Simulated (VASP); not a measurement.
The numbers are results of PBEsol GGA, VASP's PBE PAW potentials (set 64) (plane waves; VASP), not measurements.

The input files of a VASP run:

### KPOINTS
```
Automatic
0
G
  11 11 11
0 0 0
```

File POSCAR:
```
LiF
1
    0.0000000000     2.0020442322     2.0020442322
    2.0020442322     0.0000000000     2.0020442322
    2.0020442322     2.0020442322     0.0000000000
Li F
1 1
Direct
  0.0000000000   0.0000000000   0.0000000000
  0.5000000000   0.5000000000   0.5000000000
```

**INCAR**
```
# general
SYSTEM   =  LiF
PREC     =  Accurate
ENCUT    =  620
LREAL    =  .FALSE.
LASPH    =  .TRUE.

# electronic loop
EDIFF    =  1E-6
NELM     =  100
ALGO     =  Normal

# smearing
ISMEAR   =  0
SIGMA    =  0.05

# functional
GGA      =  PS

# ions
IBRION   =  2
NSW      =  40
ISIF     =  3
EDIFFG   =  -0.02
PSTRESS  =  50

# output
LWAVE    =  .FALSE.
LCHARG   =  .FALSE.
```

POTCAR, in this order: Li_sv F (PBE.64 set). Program: vasp_std.

Energy and stress use the plane-wave basis of the starting cell.

Problem. What does the run give for the energy per atom (σ→0), volume per atom, band gap (on the k-mesh)?

Solution. 
The energy per atom (σ→0) comes out as -4.922 eV/atom. The band gap (on the k-mesh) is 9.65 eV and the volume per atom is 7.54 Å³/atom.

File OSZICAR:
```
...
       N       E                     dE             d eps       ncg     rms          rms(c)
DAV:   1    -0.988885317385E+01   -0.36913E-01   -0.90230E-01  1010   0.100E+01    0.174E+00
DAV:   2    -0.984541461846E+01    0.43439E-01   -0.23673E-01  1027   0.413E+00    0.337E-01
DAV:   3    -0.984449949036E+01    0.91513E-03   -0.14615E-03  1307   0.500E-01    0.187E-01
DAV:   4    -0.984405783272E+01    0.44166E-03   -0.50504E-04  1484   0.241E-01    0.108E-02
DAV:   5    -0.984406064027E+01   -0.28076E-05   -0.21211E-05  1080   0.542E-02    0.403E-03
DAV:   6    -0.984406036095E+01    0.27932E-06   -0.15652E-06   940   0.130E-02
   3 F= -.93732339E+01 E0= -.93732339E+01  d E =-.180069E-01
```

The compound is LiF in the rock salt structure. This run relaxes it towards an external pressure of 5 GPa and stops at 4.7 GPa. F and E0 in the last line of OSZICAR are enthalpies, with the pressure–volume term; the energy per atom leaves that term out. Symmetry was kept, so distortions that lower it aren't found.
